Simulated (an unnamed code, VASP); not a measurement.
## CuF in two plane-wave programs

One calculation is typed for both programs; each brings its own data sets. How far apart do they land? The cell is generated by rule, not measured, and may not be a known phase. The cell is taken from a series of runs on this material, whose earlier steps may have relaxed, scaled, displaced or heated it; both programs get it as it stands.

Program: the unnamed code. Level of theory: plane waves, with VASP 6.6.1 beside it; PBEsol. Results are calculated unless marked as measured.

The structure was built from a prototype and need not be the compound's stable phase.

## 1. The starting structure

Symmetry: P31m, No. 157, trigonal system. The conventional cell has a = 4.715 Å, b = 4.715 Å, c = 6.470 Å, α = 90.00°, β = 90.00°, γ = 120.00°. Nearest to Cu lie 6 F at 2.08 to 2.35 Å. Nearest to Cu lie 6 F at 2.17 to 2.46 Å. F has 6 Cu at 2.17 to 2.35 Å nearest. Nearest to F lie 6 Cu at 2.08 to 2.46 Å. Nearest to F lie 6 Cu at 2.21 to 2.30 Å. Farther neighbours and most contacts between anions are not listed.

## 2. VASP: single point, PBEsol

With cell and atoms fixed, the geometry can't cause a difference; cores, projectors, grids and the points listed under the comparison can.

Lines of VASP's logs that name or quote its potential files are left out.

Contents of INCAR:

```
SYSTEM = CuF
PREC = Accurate
ENCUT = 700
EDIFF = 1E-06
NELM = 120
ISMEAR = 1
SIGMA = 0.2
LREAL = .FALSE.
ALGO = Normal
GGA = PS
NBANDS = 96
LASPH = .TRUE.
LORBIT = 11
LWAVE = .FALSE.
LCHARG = .FALSE.
ISIF = 2
GGA_COMPAT = .FALSE.
KPAR = 2
```

Contents of POSCAR:

```
CuF
1.0
    4.0836402963     -2.3576853681      0.0000000000
    4.0836355711      2.3576935525      0.0000000000
    0.0000000000      0.0000000000      6.4699573338
Cu F
6 6
Direct
    0.3460859218      0.3205807894      1.0000000000
    0.6539141520      0.6666666743      0.0000000000
    0.0000000369      0.0127525592      1.0000000000
    0.3205808187      0.3460858925      0.5000000000
    0.6794192551      0.6666666743      0.5000000000
    0.0000000369      0.9872474561      0.5000000000
    0.6666667036      0.3333333410      0.2747301325
    0.0000000369      0.6666666743      0.2005406321
    0.3333333702      0.0000000076      0.2747301325
    0.0000000369      0.3333333410      0.7500000000
    0.3333333702      0.6666666743      0.7500000000
    0.6666667036      0.0000000076      0.7500000000
```

Contents of KPOINTS:

```
Automatic mesh
0
Gamma
9 9 6
0 0 0
```

The projector-augmented-wave data sets are Cu_sv_GW and F (PBE family, release 64).

Command:

```
mpirun -np 2 vasp_std
```

Numbers of over 12 decimals in the logs are rounded to 6 here.

The log of the run:

```text
[banner, memory and clock lines left out]
running    2 mpi-ranks, on    1 nodes
 distrk:  each k-point on    1 cores,    2 groups
 distr:  one band on    1 cores,    1 groups

 POSCAR found type information on POSCAR CuF
 POSCAR found :  2 types and      12 ions
|                                                                             |
|               ----> ADVICE to this user running VASP <----                  |
|                                                                             |
|     You enforced a specific xc type in the INCAR file but a different       |
|     [... a line on the potential file left out ...]
|     I HOPE YOU KNOW WHAT YOU ARE DOING!                                     |
|                                                                             |

 LDA part: xc-table for (Slater+PW92), standard interpolation
 POSCAR, INCAR and KPOINTS ok, starting setup
 FFT: planning ... GRIDC
 FFT: planning ... GRID_SOFT
 FFT: planning ... GRID
 WAVECAR not read
 entering main loop
       N       E                     dE             d eps       ncg     rms          rms(c)
DAV:   1     0.525872947180E+04    0.52587E+04   -0.87679E+04 17408   0.565E+03
DAV:   2     0.153522518141E+04   -0.37235E+04   -0.34040E+04 16744   0.181E+03
DAV:   3     0.193713145222E+03   -0.13415E+04   -0.12507E+04 21872   0.111E+03
DAV:   4    -0.185136672761E+02   -0.21223E+03   -0.18631E+03 21928   0.599E+02
DAV:   5    -0.489335500971E+02   -0.30420E+02   -0.28061E+02 21632   0.287E+02    0.153E+01
DAV:   6    -0.498712734494E+02   -0.93772E+00   -0.68973E+01 22256   0.191E+02    0.136E+01
DAV:   7    -0.471629559790E+02    0.27083E+01   -0.17568E+01 18752   0.143E+02    0.335E+00
DAV:   8    -0.472595553448E+02   -0.96599E-01   -0.15718E+00 23712   0.200E+01    0.164E+00
DAV:   9    -0.472429650397E+02    0.16590E-01   -0.86039E-02 22192   0.626E+00    0.450E-01
DAV:  10    -0.472422503149E+02    0.71472E-03   -0.16918E-02 21072   0.690E+00    0.289E-01
DAV:  11    -0.472415506285E+02    0.69969E-03   -0.53079E-03 19480   0.359E+00    0.910E-02
DAV:  12    -0.472416570817E+02   -0.10645E-03   -0.13643E-03 22368   0.876E-01    0.584E-02
DAV:  13    -0.472416198234E+02    0.37258E-04   -0.28596E-04 20136   0.631E-01    0.102E-02
DAV:  14    -0.472416230378E+02   -0.32144E-05   -0.36855E-05 17376   0.173E-01    0.654E-03
DAV:  15    -0.472416232703E+02   -0.23245E-06   -0.33954E-06 10816   0.562E-02
   1 F= -.47241623E+02 E0= -.47252366E+02  d E =0.322290E-01
```

OUTCAR, selected parts (step 2):

```text
ion  position               nearest neighbor table
   1  0.346  0.321  0.000-   8 2.08  12 2.21  10 2.28  11 2.28
   2  0.654  0.667  0.000-   8 2.08  11 2.21  10 2.28  12 2.28
   3  0.000  0.013  0.000-   8 2.08  10 2.21  12 2.28  11 2.28
   4  0.321  0.346  0.500-   7 2.17   9 2.17  10 2.24  11 2.24   5 2.62   6 2.62
   5  0.679  0.667  0.500-   7 2.17   9 2.17  10 2.24  12 2.24   4 2.62   6 2.62
   6  0.000  0.987  0.500-   9 2.17   7 2.17  12 2.24  11 2.24   5 2.62   4 2.62
   7  0.667  0.333  0.275-   5 2.17   6 2.17   4 2.17
   8  0.000  0.667  0.201-   2 2.08   1 2.08   3 2.08
   9  0.333  0.000  0.275-   6 2.17   5 2.17   4 2.17
  10  0.000  0.333  0.750-   3 2.21   4 2.24   5 2.24   1 2.28   2 2.28
  11  0.333  0.667  0.750-   2 2.21   6 2.24   4 2.24   3 2.28   1 2.28
  12  0.667  0.000  0.750-   1 2.21   6 2.24   5 2.24   3 2.28   2 2.28

  LATTYP: Found a hexagonal cell.
 ALAT       =     4.7153789206
 C/A-ratio  =     1.3720970133

 Subroutine GETGRP returns: Found  6 space group operations
 (whereof  2 operations were pure point group operations)

The static configuration has the point symmetry C_1h.
 The point group associated with its full space group is C_3v.

 Found     62 irreducible k-points:

   k-points           NKPTS =     62   k-points in BZ     NKDIM =     62   number of bands    NBANDS=     96

   dimension x,y,z NGX =    42 NGY =   42 NGZ =   56
   dimension x,y,z NGXF=    84 NGYF=   84 NGZF=  112

   ENCUT  =  700.0 eV  51.45 Ry    7.17 a.u.  10.17 10.17 13.96*2*pi/ulx,y,z

   NELECT =     156.0000    total number of electrons

 k-points in reciprocal lattice and weights: Automatic mesh
   0.00000000  0.00000000  0.00000000       0.002
   0.11111111 -0.00000000  0.00000000       0.012
   0.22222222 -0.00000000  0.00000000       0.012
   0.33333333  0.00000000  0.00000000       0.012
   0.44444444 -0.00000000  0.00000000       0.012
   0.22222222  0.11111111  0.00000000       0.012
   0.33333333  0.11111111  0.00000000       0.025
   0.44444444  0.11111111  0.00000000       0.025
  -0.44444444  0.11111111  0.00000000       0.012
[...]
-0.44444444  0.22222222  0.50000000       0.025
  -0.33333333  0.33333333  0.50000000       0.004

 average (electrostatic) potential at core
       1 -90.1152       2 -90.1152       3 -90.1152       4 -90.1010       5 -90.1010
       6 -90.1010       7 -75.3212       8 -75.5020       9 -75.3212      10 -75.2389
      11 -75.2389      12 -75.2389

 E-fermi :   4.8006

 k-point     1 :       0.0000    0.0000    0.0000
  band No.  band energies     occupation
    ...
     75       4.3546      2.00709
     76       4.5233      2.06452
     77       4.5410      2.06942
     78       4.5656      2.07010
     79       4.5656      2.07010
     80       7.8598     -0.00000
     81      10.0597      0.00000
     82      11.4454      0.00000
     83      11.6420      0.00000
     84      11.7197      0.00000
    ...

 k-point     2 :       0.1111   -0.0000    0.0000
  band No.  band energies     occupation
    ...
     75       4.3648      2.00860
     76       4.4769      2.04443
     77       4.4948      2.05270
     78       4.6086      2.04085
     79       4.6277      2.00958
     80       7.8401     -0.00000
     81      10.2454      0.00000
     82      10.3138      0.00000
     83      10.5161      0.00000
     84      11.2614      0.00000
    ...

 k-point     3 :       0.2222   -0.0000    0.0000
  band No.  band energies     occupation
    ...
     75       4.3945      2.01447
     76       4.4611      2.03733
     77       4.5548      2.07091
     78       4.6936      1.77720
     79       4.7325      1.54083
     80       7.7713     -0.00000
     81       8.9565      0.00000
     82       9.3800      0.00000
     83      10.2962      0.00000
     84      10.8828      0.00000
    ...

  Total       -1.3940187     -1.3940187     -1.3254770     -0.0000000      0.0000000      0.0000000
  in kB      -17.9272614    -17.9272614    -17.0458051     -0.0000000      0.0000000      0.0000000
  external PRESSURE =     -17.6334426 kB  Pullay stress =       0.0000000 kB

  energy-cutoff  :      700.00
  volume of cell :      124.58
      direct lattice vectors                 reciprocal lattice vectors
     4.083640296 -2.357685368  0.000000000     0.122440059 -0.212071912  0.000000000
     4.083635571  2.357693552  0.000000000     0.122439634  0.212072157  0.000000000
     0.000000000  0.000000000  6.469957334     0.000000000  0.000000000  0.154560525

 POSITION                                       TOTAL-FORCE (eV/Angst)
 -----------------------------------------------------------------------------------
      2.72243     -0.06013      0.00000         0.000000     -0.342211     -0.169914
      5.39277      0.03007      0.00000        -0.296364      0.171105     -0.169914
      0.05208      0.03007      0.00000         0.296363      0.171106     -0.169914
      2.72243      0.06014      3.23498        -0.000000      0.168571      0.134843
      5.49693     -0.03006      3.23498         0.145987     -0.084285      0.134843
      4.03156      2.32763      3.23498        -0.145987     -0.084286      0.134843
      4.08364     -0.78589      1.77749        -0.000000      0.000000      0.102855
      2.72242      1.57180      1.29749        -0.000000     -0.000000     -0.115905
      1.36121     -0.78590      1.77749        -0.000000     -0.000000      0.102855
      1.36121      0.78590      4.85247        -0.032395     -0.018703      0.005136
      4.08364      0.78590      4.85247         0.032395     -0.018703      0.005136
      2.72243     -1.57179      4.85247        -0.000000      0.037406      0.005136
 -----------------------------------------------------------------------------------
    total drift:                               -0.000580      0.002494      0.000490

  FREE ENERGIE OF THE ION-ELECTRON SYSTEM (eV)
  ---------------------------------------------------
  free  energy   TOTEN  =       -47.2416232703 eV

  energy  without entropy=      -47.2738523086  energy(sigma->0) =      -47.25236628

 total charge
# of ion       s       p       d       f       tot
--------------------------------------------------
    1        2.163   6.200   9.072   0.005  17.440
    2        2.163   6.200   9.072   0.005  17.440
    3        2.163   6.200   9.072   0.005  17.440
    4        2.162   6.200   9.073   0.005  17.439
    5        2.162   6.200   9.073   0.005  17.439
    6        2.162   6.200   9.073   0.005  17.439
    7        1.744   4.274   0.000   0.000   6.018
    8        1.742   4.284   0.000   0.000   6.026
    9        1.744   4.274   0.000   0.000   6.018
   10        1.744   4.272   0.000   0.000   6.016
   11        1.744   4.272   0.000   0.000   6.016
   12        1.744   4.272   0.000   0.000   6.016
--------------------------------------------------
tot         23.436  62.848  54.436   0.028 140.748

[... 3 further parts left out ...]
```

This run has no spin polarisation, so a moment on Cu, if there is one, isn't seen. Oxides and halides of Cu are often magnetic insulators, and a metal at this level, without U or exact exchange, may be an artefact.

(Continued in part 2 of 2.)

[Lines on the potential files, build, host, timing and source positions are cut from VASP's logs without a mark.]

[Logs are printed without paths, hosts, clocks, repeated set-up lines and the standing remarks that a program may print on its own settings, such as how far it seeks lower states.]

[Hosts, paths, dates, database ids (printed as entryN), source tags and the programs' standing remarks are cut or masked in the printed files.]

[VASP runs that did not converge can be left out without a line of their own.]
